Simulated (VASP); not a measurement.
A convergence study with VASP on SiC (wurtzite): one setting is varied, all else stays as given below, so the limit is that of these other settings. ε∞ is the independent-particle value.

```yaml
crystal:
  lattice:
    - [1.54000, -2.66736, 0.00000]
    - [1.54000, 2.66736, 0.00000]
    - [0.00000, 0.00000, 5.05000]
  atoms:
    - { symbol: Si, position: [0.66667, 0.33333, 0.50000] }
    - { symbol: Si, position: [0.33333, 0.66667, 0.00000] }
    - { symbol: C, position: [0.66667, 0.33333, 0.87500] }
    - { symbol: C, position: [0.33333, 0.66667, 0.37500] }
```

These are LDA (Ceperley-Alder, Perdew-Zunger), VASP's LDA PAW potentials (set 64) (plane waves; VASP 6.6.1) values and carry that method's errors. The tightest run used: 700 eV cut-off, 7×7×4 Γ-centred mesh, Gaussian smearing of 0.050 eV, potentials Si C.

Question: The settings run are NBANDS = 9; NBANDS = 10; NBANDS = 12; NBANDS = 16; NBANDS = 24; NBANDS = 40; NBANDS = 72; NBANDS = 136. From which on does the mean ε∞ stay within 0.05  of the tightest run?

Answer: From NBANDS = 24 on: it is off by 0.04 there and by no more than 0.05 in any finer run, while NBANDS = 16 is off by 0.21.
```tsv
setting	mean ε∞	bands	difference judged ()
NBANDS = 9	3.58	9	3.96
NBANDS = 10	5.07	10	2.47
NBANDS = 12	6.58	12	0.95
NBANDS = 16	7.32	16	0.21
NBANDS = 24	7.49	24	0.04
NBANDS = 40	7.52	40	0.01
NBANDS = 72	7.53	72	0.00
NBANDS = 136	7.53	136	0.00
```

The compound is SiC in the wurtzite structure, the rare 2H polytype. The cell was not relaxed at this level.
